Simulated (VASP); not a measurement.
Method: modified Becke-Johnson potential (mBJ), VASP's PBE PAW potentials (set 64) (plane waves; VASP).

Input for VASP

**POSCAR**
```
C
1
    3.5206789321     0.0000000000     0.0000000000
    0.0000000000     2.4900157047     0.0000000000
    0.0000000000     0.0000000000     2.5173098928
C
4
Direct
  0.0002027065   0.0000000000   0.0000000000
  0.2497972935   0.0000000000   0.5000000000
  0.5002027065   0.5000000000   0.5000000000
  0.7497972935   0.5000000000   0.0000000000
```

INCAR:
```
METAGGA = MBJ
LASPH = .TRUE.   # aspherical one-centre terms
LCHARG = .FALSE.
SIGMA = 0.05
ENCUT = 520   # plane-wave cut-off (eV)
PREC = Accurate
ISMEAR = 0   # Gaussian
LWAVE = .FALSE.
SYSTEM = C
EDIFF = 1E-6   # SCF stop (eV)
LORBIT = 11
LMIXTAU = .TRUE.
LREAL = .FALSE.   # projection in real space or not
NELM = 200
ISIF = 0
ALGO = Normal   # blocked Davidson
```

File KPOINTS_OPT:
```
k-points along high-symmetry lines
15
Line-mode
Reciprocal
  0.000000   0.000000   0.000000 ! GAMMA
  0.500000   0.500000   0.000000 ! S

  0.000000   0.000000   0.000000 ! GAMMA
  0.000000   0.000000   0.500000 ! Z

  0.000000   0.000000   0.000000 ! GAMMA
  0.500000   0.000000   0.000000 ! X

  0.000000   0.000000   0.000000 ! GAMMA
  0.000000   0.500000   0.000000 ! Y

  0.000000   0.000000   0.000000 ! GAMMA
  0.500000   0.000000   0.500000 ! U

  0.000000   0.000000   0.000000 ! GAMMA
  0.000000   0.500000   0.500000 ! T

  0.500000   0.500000   0.000000 ! S
  0.500000   0.500000   0.500000 ! R

  0.000000   0.000000   0.500000 ! Z
  0.500000   0.500000   0.500000 ! R
```

KPOINTS:
```
Automatic mesh
0
Gamma
6 9 9
0 0 0
```

POTCAR, in this order: C (PBE.64 set). Program: vasp_std. Read from the step before: WAVECAR.

Output

OUTCAR:
```
 ion  position               nearest neighbor table
   1  0.000  0.000  0.000-   4 1.53   4 1.53   2 1.54   2 1.54
   2  0.250  0.000  0.500-   3 1.53   3 1.53   1 1.54   1 1.54
   3  0.500  0.500  0.500-   2 1.53   2 1.53   4 1.54   4 1.54
   4  0.750  0.500  0.000-   1 1.53   1 1.53   3 1.54   3 1.54
  LATTYP: Found a simple orthorhombic cell.
 ALAT       =     2.4900157047
 B/A-ratio  =     1.0109614522
 C/A-ratio  =     1.4139183642
 Subroutine PRICEL returns following result:
  LATTYP: Found a body centered orthorhombic cell.
 ALAT       =     2.4900157047
 B/A-ratio  =     1.0109614522
 C/A-ratio  =     1.4139183642
 Subroutine GETGRP returns: Found  8 space group operations
The static configuration has the point symmetry C_2v.
 The point group associated with its full space group is D_2h.
The dynamic configuration has the point symmetry C_2v.
 Subroutine INISYM returns: Found  8 space group operations
 Subroutine IBZKPT returns following result:
 Found    100 irreducible k-points:

 Following reciprocal coordinates:
            Coordinates               Weight
  0.000000  0.000000  0.000000      1.000000
  0.166667  0.000000  0.000000      2.000000
  0.333333  0.000000  0.000000      2.000000
  0.500000  0.000000  0.000000      1.000000
  0.000000  0.111111  0.000000      2.000000
  0.166667  0.111111  0.000000      4.000000
  0.333333  0.111111  0.000000      4.000000
  0.500000  0.111111  0.000000      2.000000
  0.000000  0.222222  0.000000      2.000000
  0.166667  0.222222  0.000000      4.000000
  0.333333  0.222222  0.000000      4.000000
  0.500000  0.222222  0.000000      2.000000
  0.000000  0.333333  0.000000      2.000000
  0.166667  0.333333  0.000000      4.000000
  0.333333  0.333333  0.000000      4.000000
  0.500000  0.333333  0.000000      2.000000
  0.000000  0.444444  0.000000      2.000000
  0.166667  0.444444  0.000000      4.000000
  0.333333  0.444444  0.000000      4.000000
  0.500000  0.444444  0.000000      2.000000
  0.000000  0.000000  0.111111      2.000000
  0.166667  0.000000  0.111111      4.000000
  0.333333  0.000000  0.111111      4.000000
  0.500000  0.000000  0.111111      2.000000
  0.000000  0.111111  0.111111      4.000000
  0.166667  0.111111  0.111111      8.000000
  0.333333  0.111111  0.111111      8.000000
  0.500000  0.111111  0.111111      4.000000
  0.000000  0.222222  0.111111      4.000000
  0.166667  0.222222  0.111111      8.000000
  0.333333  0.222222  0.111111      8.000000
  0.500000  0.222222  0.111111      4.000000
  0.000000  0.333333  0.111111      4.000000
  0.166667  0.333333  0.111111      8.000000
  0.333333  0.333333  0.111111      8.000000
  0.500000  0.333333  0.111111      4.000000
  0.000000  0.444444  0.111111      4.000000
  0.166667  0.444444  0.111111      8.000000
  0.333333  0.444444  0.111111      8.000000
  0.500000  0.444444  0.111111      4.000000
   k-points           NKPTS =    100   k-points in BZ     NKDIM =    100   number of bands    NBANDS=     12
   number of dos      NEDOS =    301   number of ions     NIONS =      4
   total plane-waves  NPLWV =  11200
   dimension x,y,z NGX =    28 NGY =   20 NGZ =   20
   dimension x,y,z NGXF=    56 NGYF=   40 NGZF=   40
   ions per type =               4
   PREC   = accura    normal or accurate (medium, high low for compatibility)
   ISTART =      1    job   : 0-new  1-cont  2-samecut
   ICHARG =      0    charge: 1-file 2-atom 10-const
   ISPIN  =      1    spin polarized calculation?
   LNONCOLLINEAR =      F non collinear calculations
...
```

**OSZICAR**
```
       N       E                     dE             d eps       ncg     rms          rms(c)
DAV:   1    -0.469331978025E+01   -0.46933E+01   -0.19573E+00  2400   0.161E+01    0.107E+00
DAV:   2    -0.526189432159E+01   -0.56857E+00   -0.42277E+00  2400   0.250E+01    0.401E+00
DAV:   3    -0.561617868287E+01   -0.35428E+00   -0.83973E-02  3020   0.298E+00    0.466E+00
DAV:   4    -0.460593153440E+01    0.10102E+01   -0.69615E-02  2436   0.285E+00    0.323E+00
DAV:   5    -0.367270680837E+01    0.93322E+00   -0.51334E-02  2576   0.199E+00    0.119E+00
DAV:   6    -0.319066000756E+01    0.48205E+00   -0.95583E-03  2804   0.115E+00    0.423E-01
DAV:   7    -0.285726584111E+01    0.33339E+00   -0.81250E-03  2516   0.101E+00    0.159E-01
DAV:   8    -0.268714182188E+01    0.17012E+00   -0.45842E-03  2600   0.758E-01    0.847E-02
DAV:   9    -0.274294469732E+01   -0.55803E-01   -0.75960E-04  2864   0.372E-01    0.112E-01
DAV:  10    -0.272751559212E+01    0.15429E-01   -0.86747E-05  2668   0.122E-01    0.804E-02
DAV:  11    -0.271359139888E+01    0.13924E-01   -0.72568E-05  2716   0.714E-02    0.240E-02
DAV:  12    -0.270582231370E+01    0.77691E-02   -0.20969E-05  2820   0.526E-02    0.111E-02
DAV:  13    -0.270648230025E+01   -0.65999E-03   -0.84486E-07  1848   0.125E-02    0.667E-03
DAV:  14    -0.270395268922E+01    0.25296E-02   -0.17734E-07  1516   0.570E-03    0.611E-03
DAV:  15    -0.270606918073E+01   -0.21165E-02   -0.44512E-07  1428   0.751E-03    0.412E-04
DAV:  16    -0.270602228541E+01    0.46895E-04   -0.10684E-07  1384   0.365E-03    0.789E-04
DAV:  17    -0.270648767191E+01   -0.46539E-03   -0.94246E-09  1356   0.113E-03    0.181E-04
DAV:  18    -0.270661099244E+01   -0.12332E-03   -0.90139E-09  1344   0.114E-03    0.264E-04
DAV:  19    -0.270671870525E+01   -0.10771E-03   -0.13173E-09  1320   0.447E-04    0.115E-04
DAV:  20    -0.270673745618E+01   -0.18751E-04   -0.50391E-10  1328   0.260E-04    0.826E-05
DAV:  21    -0.270676970813E+01   -0.32252E-04   -0.52835E-11  1304   0.772E-05    0.277E-05
DAV:  22    -0.270678064587E+01   -0.10938E-04   -0.45922E-11  1312   0.798E-05    0.936E-06
DAV:  23    -0.270679258917E+01   -0.11943E-04   -0.46075E-12  1296   0.283E-05    0.132E-05
DAV:  24    -0.270678845502E+01    0.41342E-05   -0.63719E-12  1304   0.307E-05    0.893E-07
DAV:  25    -0.270678864799E+01   -0.19297E-06   -0.12456E-12  1296   0.917E-06
   1 F= -.27067886E+01 E0= -.27067886E+01  d E =-.727617E-11
       N       E                     dE             ncg
       N       E                     dE             ncg
```

OUTCAR:
```
------------------------ aborting loop because EDIFF is reached ----------------------------------------
  volume of cell :       22.07
      direct lattice vectors                 reciprocal lattice vectors
     3.520678932  0.000000000  0.000000000     0.284036125  0.000000000  0.000000000
     0.000000000  2.490015705  0.000000000     0.000000000  0.401603893  0.000000000
     0.000000000  0.000000000  2.517309893     0.000000000  0.000000000  0.397249462
 POSITION                                       TOTAL-FORCE (eV/Angst)
 -----------------------------------------------------------------------------------
      0.00071      0.00000      0.00000        -0.121119      0.000000      0.000000
      0.87946      0.00000      1.25865         0.121119     -0.000000     -0.000000
      1.76105      1.24501      1.25865        -0.121119      0.000000      0.000000
      2.63980      1.24501      0.00000         0.121119      0.000000     -0.000000
 -----------------------------------------------------------------------------------
    total drift:                                0.000000      0.000000      0.000000
  FREE ENERGIE OF THE ION-ELECTRON SYSTEM (eV)
  ---------------------------------------------------
  free  energy   TOTEN  =        -2.7067886480 eV

  energy  without entropy=       -2.7067886480  energy(sigma->0) =       -2.70678865

     CMBJ =    1.0000

     CMBJA=   -0.0120

     CMBJB=    1.0230

     CMBJE=    0.5000

    CMBJ =    1.2758

 total charge

# of ion       s       p       d       tot
------------------------------------------
    1        0.876   1.763   0.000   2.639
    2        0.876   1.763   0.000   2.639
    3        0.876   1.763   0.000   2.639
    4        0.876   1.763   0.000   2.639
--------------------------------------------------
tot          3.503   7.054   0.000  10.557
```
(Selected blocks of OUTCAR.)

### OUTCAR
```
 val. band max:        9.9123080768   @ k =   0.0000   0.0000   0.0000

 cond. band min:      14.7889136132   @ k =   0.3333   0.0000   0.0000


 Fermi energy:        10.1116326516

 k-point     1 :       0.0000    0.0000    0.0000
  band No.  band energies     occupation
      1     -12.2508      2.00000
      2      -3.3592      2.00000
      3      -3.2299      2.00000
      4       3.3845      2.00000
      5       3.6168      2.00000
      6       9.7954      2.00000
      7       9.8444      2.00000
      8       9.9123      2.00000
      9      15.1864      0.00000
     10      15.6207      0.00000
     11      16.4283      0.00000
     12      16.4999      0.00000

 k-point     2 :       0.1667    0.0000    0.0000
  band No.  band energies     occupation
      1     -11.9867      2.00000
      2      -5.8862      2.00000
      3      -0.4590      2.00000
      4       3.6429      2.00000
      5       3.8716      2.00000
      6       8.9064      2.00000
      7       9.0051      2.00000
      8       9.2676      2.00000
      9      14.8150      0.00000
     10      16.2679      0.00000
     11      16.6368      0.00000
     12      17.5866      0.00000

 k-point     3 :       0.3333    0.0000    0.0000
  band No.  band energies     occupation
      1     -11.1980      2.00000
      2      -8.1125      2.00000
      3       2.4421      2.00000
      4       4.4059      2.00000
      5       4.6234      2.00000
      6       7.2265      2.00000
      7       7.3850      2.00000
      8       7.5654      2.00000
      9      14.7889      0.00000
     10      15.7194      0.00000
     11      18.5817      0.00000
     12      20.0542      0.00000

 k-point     4 :       0.5000    0.0000    0.0000
  band No.  band energies     occupation
      1      -9.8980      2.00000
      2      -9.8980      2.00000
      3       5.1950      2.00000
      4       5.1950      2.00000
      5       5.6338      2.00000
      6       5.6338      2.00000
...
```

mBJ is a potential without an energy functional, so only the levels count.

The compound is C in the diamond structure. This cell is a film held at an in-plane strain of -1 % and -1 %.
